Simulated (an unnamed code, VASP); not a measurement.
# MoS2 in two plane-wave programs, part 2 of 2

One calculation is typed for both programs; each brings its own data sets. How far apart do they land? The cell is taken from a series of runs on this material, whose earlier steps may have relaxed, scaled, displaced or heated it; both programs get it as it stands.

VASP 6.6.1 and the unnamed code.

So far: Set-up; VASP: zone-centre phonons, PBEsol, pair 1.

**3. The unnamed code: zone-centre phonons, PBEsol, pair 1**

Level of this step: the unnamed code beside VASP: Kohn-Sham DFT, plane waves, PBEsol (unnamed code).

The unnamed code runs on its PAW soft_1 files.

The same cell, functional, mesh and smearing now go to the unnamed code, which takes its cutoff from its data sets.

File input.yaml:

```yaml
crystal:
  lattice:
    - [3.112039593, 0.0, 0.0]
    - [-1.5560197965, 2.8029095591, 0.0]
    - [0.0, 0.0, 29.504]
  atoms:
    - { symbol: Mo, position: [0.0, 0.0, 0.3389370933] }
    - { symbol: S, position: [0.328841057, 0.657682114, 0.3921741988] }
    - { symbol: S, position: [0.671158943, 0.342317886, 0.2856999878] }
  periodic: [true, true, false]
kpoints:
  mp_grid: { grid: [15, 15, 1] }
hamiltonian:
  xc: pbesol
  pseudopotentials: { kind: paw, paw: { folder: soft_1 }, xc_functional: pbe }
scf:
  occupations: { method: methfessel_paxton, width: 0.2 }
output:
  eigenvalues: true
phonons:
  method: dfpt
```

Started as:

```console
> dft run input.yaml --threads 4 --pin off --max-ram 16384MiB --backend cpu --events-out ev --progress --plain --runs-dir out
```

Numbers of over 12 decimals in the logs are rounded to 6 here.

What it wrote:

```text
Warning: crystal.symmetry: narrowed to the stabiliser of the run's FFT grids — unitary ops 4 → 2. A phonons.method: dfpt run fills in the rows of the dynamical matrix that it does not solve by its symmetry operations, which is exact only for operations that map its FFT grids onto themselves: filled in by any other, the frequencies could depend on the order in which like atoms are typed, or, by more than the grids' own error, on where the crystal sits among the grids' points. Excluded: 2 operations. The run can therefore solve more perturbations, solve them on more k-points, or both, and cost more. [rest of the remark cut]
Engine: dft, aarch64-unknown-linux-gnu
Pseudopotentials: kind: paw
Pseudopotential: Mo, paw, valence charge 14, recommended cutoff 420 eV (normal), soft_1/Mo.paw
Pseudopotential: S, paw, valence charge 6, recommended cutoff 420 eV (normal), soft_1/S.paw
Functional definition: PBEsol
  exchange = pbesol_x
  correlation = pbesol_c
Crystal: 3 atoms, lattice volume = 257.356 Å³
Basis set: ecut = 420 eV, 5031 PW (Γ), exchange–correlation on 48×48×400 points (8 copies of the dense FFT grid, shifted against one another)
Bands: 17, of which v1, the nominal top of the filled ones, is band 13 counted from 1 (12 counted from 0)
Symmetry: 4 space group operations
k-points: 64 of 225 (irreducible under 2 space group operations, time reversal used)
Non-local potential: Mo, projectors of the file, l = 0: 3, l = 1: 2, l = 2: 2, l = 3: 1
Non-local potential: S, projectors of the file, l = 0: 2, l = 1: 2, l = 2: 1
PAW form: soft (Blöchl's): semilocal exchange-correlation on the pseudo side does not see the compensation charge
PAW frozen core: Mo, regenerated for the run's functional, and the local potential with it (the file was generated under x = pbe(κ = 0.804, μ = 0.219515), c = pbe(β = 0.066725))
PAW frozen core: S, regenerated for the run's functional, and the local potential with it (the file was generated under x = pbe(κ = 0.804, μ = 0.219515), c = pbe(β = 0.066725))
PAW one-centre angular grid: Mo, 590 points (default); XC on 64 Gauss nodes
PAW one-centre angular grid: S, 110 points (default); XC on 64 Gauss nodes
Initial density: superposition of atomic densities (neutral atoms: chi_scale 0, normalization atom)
Initial wavefunctions: pseudopotential atomic-orbital guess
Functional: x = pbesol(κ = 0.804, μ = 0.123457), c = pbesol(β = 0.046)
SCF iter   1: F=—  HF=-6670.862036 eV  |F-HF|=—  |Δ(HF+E_count)|=         —  Δρ=4.11e-2  dr2=7.13e0  ethr=3.10e-3  ⟨swp⟩=15.9  Hψ=11756  notcnv=0
preconditioner: auto → LDOS  [metal: Δε(μ)=0.015 eV  Ē_g=8.777 eV  σ=0.200 eV  W_gap=0.06  n_scr=16 (ndim 8)  ℏωp=9.8 eV  f_vac=0.755  D(μ)=1.25/eV (n_scr^D=8)  β→1.0]
SCF iter   2: F=—  HF=-6669.796544 eV  |F-HF|=—  |Δ(HF+E_count)|=    1.07e0  S|Δr|=    0.00e0  Δρ=2.78e-2  dr2=2.47e0  ethr=3.10e-3  ⟨swp⟩=4.7  Hψ=3935  notcnv=0
SCF iter   3: F=—  HF=-6669.308533 eV  |F-HF|=—  |Δ(HF+E_count)|=   4.88e-1  S|Δr|=    0.00e0  Δρ=6.13e-3  dr2=1.63e-1  ethr=3.10e-3  ⟨swp⟩=3.4  Hψ=3185  notcnv=0
SCF iter   4: F=—  HF=-6669.283393 eV  |F-HF|=—  |Δ(HF+E_count)|=   2.51e-2  S|Δr|=    0.00e0  Δρ=8.68e-4  dr2=2.56e-3  ethr=6.26e-4  ⟨swp⟩=3.2  Hψ=2260  notcnv=0
SCF iter   5: F=—  HF=-6669.283085 eV  |F-HF|=—  |Δ(HF+E_count)|=   3.08e-4  S|Δr|=    0.00e0  Δρ=3.01e-4  dr2=1.36e-4  ethr=9.83e-6  ⟨swp⟩=3.9  Hψ=2817  notcnv=0
SCF iter   6: F=—  HF=-6669.283138 eV  |F-HF|=—  |Δ(HF+E_count)|=   5.26e-5  S|Δr|=    0.00e0  Δρ=7.45e-5  dr2=8.95e-6  ethr=5.25e-7  ⟨swp⟩=3.7  Hψ=2819  notcnv=0
SCF iter   7: F=—  HF=-6669.283150 eV  |F-HF|=—  |Δ(HF+E_count)|=   1.22e-5  S|Δr|=    0.00e0  Δρ=1.29e-5  dr2=2.22e-7  ethr=3.44e-8  ⟨swp⟩=2.8  Hψ=2105  notcnv=0
SCF iter   8: F=—  HF=-6669.283023 eV  |F-HF|=—  |Δ(HF+E_count)|=   1.26e-4  S|Δr|=    0.00e0  Δρ=1.97e-6  dr2=1.40e-8  ethr=8.52e-10  ⟨swp⟩=3.8  Hψ=2797  notcnv=0
SCF iter   9: F=—  HF=-6669.283023 eV  |F-HF|=—  |Δ(HF+E_count)|=   1.60e-8  S|Δr|=    0.00e0  Δρ=2.69e-7  dr2=1.43e-10  ethr=5.37e-11  ⟨swp⟩=3.8  Hψ=2637  notcnv=0
SCF iter  10: F=-6669.283023 eV  HF=-6669.283023 eV  |F-HF|=4.52e-10  |Δ(HF+E_count)|=   3.79e-9  S|Δr|=    0.00e0  Δρ=5.32e-8  dr2=5.34e-12  ethr=1.00e-12  ⟨swp⟩=17.0  Hψ=10970  notcnv=0
SCF 1 converged in 10 iterations: F = -6669.283023 eV  dr2 = 5.34e-12
  greatest PAW one-centre occupation: 0.999 electrons in one spin orbital (limit 2), on the Mo atom at site 0 (counted from 0), in its partial waves of l = 0
DFPT response loops at Γ: preconditioner auto → none (partly filled bands, converged f_vac=0.762); β = 0.50; Broyden in place of MSR1
SCF converged after 10 iterations
Stability not checked: this state was not tested for a lower state beside it, because cold or Methfessel-Paxton smearing, or corrected tetrahedra, fill the levels in a way that the test cannot read (fill_not_monotonic; see scf.lower_state_search)
Free energy (F): -6669.283023 eV
Harris-Foulkes:  -6669.283023 eV  (|F-HF|=4.52e-10)
Internal energy: -6669.281530 eV  (E = F + TS)
E sigma→0 (E₀):  -6669.282650 eV
Entropy (-TS):   -0.001494 eV (-0.498 meV/atom)
Fermi energy:    -5.092465 eV
Step filling:    the computed levels leave a gap of 0.0182 eV = 0.1 smearing widths at the electron count; against every level under it full and every level over it empty, smearing changes F+E_penalty+E_count by -1.430 meV and its σ→0 estimate by -1.057 meV
--- Per-component energies (eV) ---
  E_band       = -577.262798
  E_kinetic    = 633.035997
  E_local      = -43455.585020  (includes V_loc(G=0)·N_el)
  E_nonlocal   = 219.307275
  E_hartree    = 21294.840414
  E_xc         = -350.890676
  E_vxc        = -383.911369  (∫ρ·V_xc dr)
  E_paw        = -4338.595795  (= ΣΔE_a)
  E_vpaw       = -179.790688  (= ΣTr[D̂ρ^β])
  E_aug_tail   = 0.000043  (compensation charges beyond the density's cutoff)
  E_ewald      = 19328.273034
  E_core_change = 0.333199  (= ΣΔE_core)
  E_smearing   = -0.001494  (= −TS)
  E_closure    = 0.000000  (closes the sum)
  Σ components = -6669.283023   (vs F -6669.283023, Δ=0.00e0)
--- Band table (eV; the first three rows and the last of 64) ---
  k-point 0: bands = [... 9 lower, -8.1087, -6.3136, -6.0402, -5.8920, -5.4807, -5.1600, -1.9033, -1.7828]
  k-point 1: bands = [... 9 lower, -7.9010, -6.7108, -6.1745, -6.1594, -5.2227, -4.8960, -2.1644, -1.8236]
  k-point 2: bands = [... 9 lower, -7.8449, -7.3809, -6.5512, -6.2910, -4.9245, -4.5175, -2.6263, -1.8990]
  k-point 63: bands = [... 9 lower, -9.2473, -8.9918, -8.0198, -5.4922, -4.9599, -3.2577, -2.9690, -0.9810]
--- Phonons (Γ-DFPT): 9 representative perturbations + reference, on 64 of 225 k-points (Σ response iterations 44) ---
  ASR residual: 4.628e-5 → 0.000e0 eV/Å²; symmetrization residual: 1.148e-5 eV/Å²
  The last average, over the group as it would stand without the narrowing to the FFT grids, took up to 1.711e-6 eV/Å² of the zone centre's force constants
  ASR residual per site (eV/Å²): 4.63e-5 4.38e-5 4.61e-5
  Γ frequencies (cm⁻¹): 0.00 0.00 0.00 189.29 240.05 259.33 261.56 356.88 402.19
  non-analytic LO–TO correction: not included (Born effective charges unavailable; polar crystals: no LO–TO splitting at Γ)
```

Wall time 73 s (4 threads of Arm Neoverse V2, shared host); peak memory 1.2 GiB.

**4. Comparison**

Known differences besides the potentials themselves: the unnamed code cuts the interaction across the vacuum, VASP repeats the sheet without a dipole correction; the cutoff is 420 eV in the unnamed code and 500 eV in VASP; the unnamed code makes its cores anew for this functional, VASP keeps those of its PBE data sets. Total energies have different zeros and are not compared.

The two programs side by side:

| quantity | unnamed code | VASP | difference |
| --- | --- | --- | --- |
| optical mode 1 (cm⁻¹) | 189.3 | 190.3 | -0.53 % |
| optical mode 2 (cm⁻¹) | 240.1 | 240.5 | -0.20 % |
| optical mode 3 (cm⁻¹) | 259.3 | 260.3 | -0.36 % |
| optical mode 4 (cm⁻¹) | 261.6 | 261.6 | -0.02 % |
| optical mode 5 (cm⁻¹) | 356.9 | 356.9 | -0.01 % |
| optical mode 6 (cm⁻¹) | 402.2 | 402.7 | -0.14 % |

Modes are paired by rising frequency, not by their patterns, so a pair may set unlike modes beside each other; they are those without the splitting of longitudinal modes. Where the cell holds vacuum, a pressure given here is an average over it and none of the material.

**5. VASP: zone-centre phonons, PBEsol, pair 2**

Second derivatives magnify differences that forces hide, and they need a tight electronic threshold.

File INCAR:

```
SYSTEM = MoS2
PREC = Accurate
ENCUT = 500
EDIFF = 1E-08
NELM = 120
ISMEAR = 1
SIGMA = 0.2
LREAL = .FALSE.
ALGO = Normal
GGA = PS
NBANDS = 19
LASPH = .TRUE.
LORBIT = 11
LWAVE = .FALSE.
LCHARG = .FALSE.
ISIF = 2
IBRION = 8
GGA_COMPAT = .FALSE.
NELMDL = -8
KPAR = 2
```

File POSCAR:

```
MoS2
1.0
    3.1742803849      0.0000000000      0.0000000000
   -1.5871401925      2.7490074520      0.0000000000
    0.0000000000      0.0000000000     29.5040000000
Mo S
1 2
Direct
    0.0000000000      0.0000000000      0.3389370933
    0.3333333333      0.6666666667      0.3921739592
    0.6666666667      0.3333333333      0.2857002274
```

File KPOINTS:

```
Automatic mesh
0
Gamma
15 15 1
0 0 0
```

PAW data sets: Mo_sv and S (PBE family, release 64).

Started as:

```console
> mpirun -np 2 vasp_std
```

What it wrote:

```text
[banner, memory and clock lines left out]
running    2 mpi-ranks, on    1 nodes
[...]
[... a notice as in an earlier step ...]

 LDA part: xc-table for (Slater+PW92), standard interpolation
 POSCAR, INCAR and KPOINTS ok, starting setup
[...]
entering main loop
       N       E                     dE             d eps       ncg     rms          rms(c)
DAV:   1     0.148466254622E+03    0.14847E+03   -0.12755E+04  1442   0.100E+03
DAV:   2    -0.106465717807E+02   -0.15911E+03   -0.15529E+03  1425   0.216E+02
DAV:   3    -0.239587151245E+02   -0.13312E+02   -0.13184E+02  1397   0.570E+01
DAV:   4    -0.241567727857E+02   -0.19806E+00   -0.19585E+00  1405   0.754E+00
[...]
DAV:  28    -0.225529152552E+02   -0.80119E-07   -0.28237E-11   813   0.113E-04    0.573E-05
DAV:  29    -0.225529152681E+02   -0.12928E-07    0.61855E-10   723   0.415E-05    0.105E-05
DAV:  30    -0.225529152765E+02   -0.84392E-08    0.58918E-10   732   0.379E-05
   1 F= -.22552915E+02 E0= -.22552125E+02  d E =-.237117E-02
[...]
RMM:  12    -0.922598402551E-01   -0.18993E-07    0.75824E-09  8136   0.119E-05    0.322E-06
RMM:  13    -0.922598538607E-01   -0.13606E-07    0.38788E-09  7611   0.912E-06    0.103E-06
RMM:  14    -0.922598460467E-01    0.78140E-08    0.71782E-09  6705   0.686E-06    0.461E-07
 first order change of Fermi-energy   0.17994E-03
 force on displaced ion       2 direction 1 :  -5.677   0.005  -0.007
 Linear response progress:
  Degree of freedom:   4/  4
       N       E                     dE             d eps       ncg     rms          rms(c)
RMM:   1    -0.174120270235E+00   -0.17412E+00   -0.12348E-01  2555   0.187E+00
RMM:   2    -0.156733409492E+00    0.17387E-01   -0.14876E-02  1700   0.618E-01    0.348E-01
RMM:   3    -0.156930734180E+00   -0.19732E-03   -0.96737E-04  1649   0.173E-01    0.243E-01
RMM:   4    -0.157325574225E+00   -0.39484E-03   -0.62724E-04  1592   0.145E-01    0.819E-02
[...]
RMM:  13    -0.157126863018E+00   -0.77536E-07    0.97149E-09  1828   0.720E-05    0.200E-05
RMM:  14    -0.157126843579E+00    0.19439E-07    0.48565E-08  1799   0.251E-05    0.105E-05
RMM:  15    -0.157126853017E+00   -0.94385E-08   -0.19346E-08  1938   0.416E-05    0.498E-06
 first order change of Fermi-energy  -0.40666E+00
 force on displaced ion       2 direction 3 :   0.000  -0.000 -13.238
 Linear response finished
```

From OUTCAR (step 5):

```text
  Total       -0.8297520     -0.8297520     -0.0092601      0.0000000      0.0000000      0.0000000
  in kB       -5.1636498     -5.1636498     -0.0576266      0.0000000      0.0000000      0.0000000
  external PRESSURE =      -3.4616420 kB  Pullay stress =       0.0000000 kB

 POSITION                                       TOTAL-FORCE (eV/Angst)
 -----------------------------------------------------------------------------------
      0.00000      0.00000     10.00000        -0.000000      0.000000      0.000000
     -0.00000      1.83267     11.57070         0.000000     -0.000000      0.004475
      1.58714      0.91634      8.42930        -0.000000      0.000000     -0.004475
 -----------------------------------------------------------------------------------
    total drift:                                0.000000      0.000000     -0.000000

[... 2 further parts left out ...]
```

**6. The unnamed code: zone-centre phonons, PBEsol, pair 2**

The same cell, functional, mesh and smearing now go to the unnamed code, which takes its cutoff from its data sets.

The cell is taken from a series of runs on this material, whose earlier steps may have relaxed, scaled, displaced or heated it; both programs get it as it stands.

input.yaml, the sections that differ from step 3:

```yaml
crystal:
  lattice:
    - [3.1742803849, 0.0, 0.0]
    - [-1.5871401925, 2.749007452, 0.0]
    - [0.0, 0.0, 29.504]
  atoms:
    - { symbol: Mo, position: [0.0, 0.0, 0.3389370933] }
    - { symbol: S, position: [0.3333333333, 0.6666666667, 0.3921739592] }
    - { symbol: S, position: [0.6666666667, 0.3333333333, 0.2857002274] }
  periodic: [true, true, false]
# kpoints, hamiltonian, scf, output, phonons: as in step 3
```

Started as:

```console
> dft run input.yaml --threads 4 --pin off --max-ram 16384MiB --backend cpu --events-out ev --progress --plain --runs-dir out
```

What it wrote:

```text
[...]
Crystal: 3 atoms, lattice volume = 257.455 Å³
Basis set: ecut = 420 eV, 5055 PW (Γ), exchange–correlation on 48×48×400 points (8 copies of the dense FFT grid, shifted against one another)
Bands: 17, of which v1, the nominal top of the filled ones, is band 13 counted from 1 (12 counted from 0)
Symmetry: 12 space group operations
[...]
k-point 2: bands = [... 9 lower, -7.7174, -7.2870, -6.7846, -6.1536, -4.9259, -4.6731, -2.5726, -1.9644]
  k-point 63: bands = [... 9 lower, -9.3080, -9.0382, -7.9896, -5.4581, -4.9057, -3.4705, -2.9336, -1.0448]
[...]
ASR residual: 2.359e-5 → 0.000e0 eV/Å²; symmetrization residual: 1.240e-5 eV/Å²
[...]
ASR residual per site (eV/Å²): 2.08e-5 2.30e-5 2.36e-5
  Γ frequencies (cm⁻¹): 0.00 0.00 0.00 217.51 217.51 259.96 259.96 356.07 403.19
[...]
[key lines of the parts left out:]
SCF converged after 11 iterations
Free energy (F): -6669.303624 eV
Fermi energy:    -5.087159 eV
```

Run time: 55 s. Hardware: 4 threads of Arm Neoverse V2, shared host; peak memory 1.2 GiB.

**7. Differences**

Compared:

| quantity | unnamed code | VASP | difference |
| --- | --- | --- | --- |
| optical mode 1 to 2 (cm⁻¹) | 217.5 | 218.7 | -0.54 % |
| optical mode 3 to 4 (cm⁻¹) | 260.0 | 259.9 | +0.02 % |
| optical mode 5 (cm⁻¹) | 356.1 | 356.4 | -0.08 % |
| optical mode 6 (cm⁻¹) | 403.2 | 403.6 | -0.09 % |

Modes are paired by rising frequency, not by their patterns, so a pair may set unlike modes beside each other; they are those without the splitting of longitudinal modes. Where the cell holds vacuum, a pressure given here is an average over it and none of the material.

**8. What came out**

| Quantity | Value |
| --- | --- |
| r.m.s. difference of the optical zone-centre modes, each program's sorted by frequency (zone-centre phonons, PBEsol, pair 1) | 0.64 cm⁻¹ |
| difference in optical mode 1 (zone-centre phonons, PBEsol, pair 1) | -0.5 % |
| r.m.s. difference of the optical zone-centre modes, each program's sorted by frequency (zone-centre phonons, PBEsol, pair 2) | 0.71 cm⁻¹ |
| difference in optical mode 1 to 2 (zone-centre phonons, PBEsol, pair 2) | -0.5 % |

What this shows: The r.m.s. difference of the optical zone-centre modes, each program's sorted by frequency is 0.64 cm⁻¹ (zone-centre phonons, PBEsol, pair 1). Among the rows given in per cent, the largest difference of the zone-centre phonons, PBEsol, pair 1 pair is in optical mode 1, -0.5 %. Among the rows given in per cent, the largest difference of the zone-centre phonons, PBEsol, pair 2 pair is in optical mode 1 to 2, -0.5 %. Such differences can come from data sets, numerical settings and the points named under the comparisons, not from the functional's error against experiment.

[Lines on the potential files, build, host, timing and source positions are cut from VASP's logs without a mark.]

[Logs are printed without paths, hosts, clocks, repeated set-up lines and the standing remarks that a program may print on its own settings, such as how far it seeks lower states.]

[Hosts, paths, dates, database ids (printed as entryN), source tags and the programs' standing remarks are cut or masked in the printed files.]

[VASP runs that did not converge can be left out without a line of their own.]
